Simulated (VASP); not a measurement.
Computed with rev-vdW-DF2, VASP's PBE PAW potentials (set 64) (plane waves; VASP 6.6.1).

VASP ran on this input.

**POSCAR**
```
EuO
1
    0.0000000000     2.4931765192     2.4931765192
    2.4931765192     0.0000000000     2.4931765192
    2.4931765192     2.4931765192     0.0000000000
Eu O
1 1
Direct
  0.0000000000   0.0000000000   0.0000000000
  0.5000000000   0.5000000000   0.5000000000
```

**KPOINTS**
```
Automatic mesh
0
gamma
9 9 9
```

INCAR:
```
# general
SYSTEM    =  EuO
PREC      =  Accurate
ENCUT     =  520
LREAL     =  .FALSE.
LASPH     =  .TRUE.

# electronic loop
EDIFF     =  1E-7
NELM      =  100
ALGO      =  Normal
LMAXMIX   =  6

# smearing
ISMEAR    =  0
SIGMA     =  0.05

# functional
GGA       =  MK
LUSE_VDW  =  .TRUE.
AGGAC     =  0.0
PARAM1    =  0.1234568
PARAM2    =  0.7114
ZAB_VDW   =  -1.8867

# ions
ISIF      =  2

# output
LWAVE     =  .FALSE.
LCHARG    =  .FALSE.
```

POTCAR, in this order: Eu_2 O (PBE.64 set). Program: vasp_std.

The run wrote:

### OSZICAR
```
       N       E                     dE             d eps       ncg     rms          rms(c)
DAV:   1     0.965671216581E+02    0.96567E+02   -0.61815E+03   810   0.121E+03
DAV:   2    -0.208316703761E+01   -0.98650E+02   -0.92985E+02  1151   0.330E+02
DAV:   3    -0.117336645501E+02   -0.96505E+01   -0.94186E+01  1245   0.975E+01
DAV:   4    -0.119569765212E+02   -0.22331E+00   -0.22233E+00  1203   0.119E+01
DAV:   5    -0.119601464261E+02   -0.31699E-02   -0.31697E-02  1095   0.113E+00    0.163E+01
DAV:   6    -0.101038131197E+02    0.18563E+01   -0.13265E+01  1216   0.300E+01    0.166E+01
DAV:   7    -0.999607996634E+01    0.10773E+00   -0.57651E-01  1159   0.716E+00    0.990E+00
DAV:   8    -0.999524403535E+01    0.83593E-03   -0.88374E-02  1191   0.392E+00    0.532E-01
DAV:   9    -0.999496113233E+01    0.28290E-03   -0.18631E-03  1014   0.439E-01    0.144E-01
DAV:  10    -0.999516363663E+01   -0.20250E-03   -0.53470E-04  1173   0.286E-01    0.831E-02
DAV:  11    -0.999516719848E+01   -0.35618E-05   -0.33494E-05  1206   0.698E-02    0.268E-02
DAV:  12    -0.999516937479E+01   -0.21763E-05   -0.30881E-06   857   0.168E-02    0.110E-03
DAV:  13    -0.999516946130E+01   -0.86507E-07   -0.14699E-07   951   0.434E-03
   1 F= -.99951695E+01 E0= -.99951695E+01  d E =-.109869E-18
```

**OUTCAR**
```
------------------------ aborting loop because EDIFF is reached ----------------------------------------
  FORCE on cell =-STRESS in cart. coord.  units (eV):
  Direction    XX          YY          ZZ          XY          YZ          ZX
  --------------------------------------------------------------------------------------
  Total       -0.6508214     -0.6508214     -0.6508214     -0.0000000     -0.0000000     -0.0000000
  in kB      -33.6421177    -33.6421177    -33.6421177     -0.0000000     -0.0000000     -0.0000000
  external PRESSURE =     -33.6421177 kB  Pullay stress =       0.0000000 kB
  volume of cell :       30.99
      direct lattice vectors                 reciprocal lattice vectors
     0.000000000  2.493176519  2.493176519    -0.200547372  0.200547372  0.200547372
     2.493176519  0.000000000  2.493176519     0.200547372 -0.200547372  0.200547372
     2.493176519  2.493176519  0.000000000     0.200547372  0.200547372 -0.200547372
  FREE ENERGIE OF THE ION-ELECTRON SYSTEM (eV)
  ---------------------------------------------------
  free  energy   TOTEN  =        -9.9951694613 eV

  energy  without entropy=       -9.9951694613  energy(sigma->0) =       -9.99516946
```
(Selected blocks of OUTCAR.)

The 4f electrons are frozen in the core of the lanthanide potential, so 4f levels, which can set the real gap, and their magnetism are missing.

The compound is EuO in the rock salt structure. This cell is one point of a volume scan, at 1.03 of the reference volume.
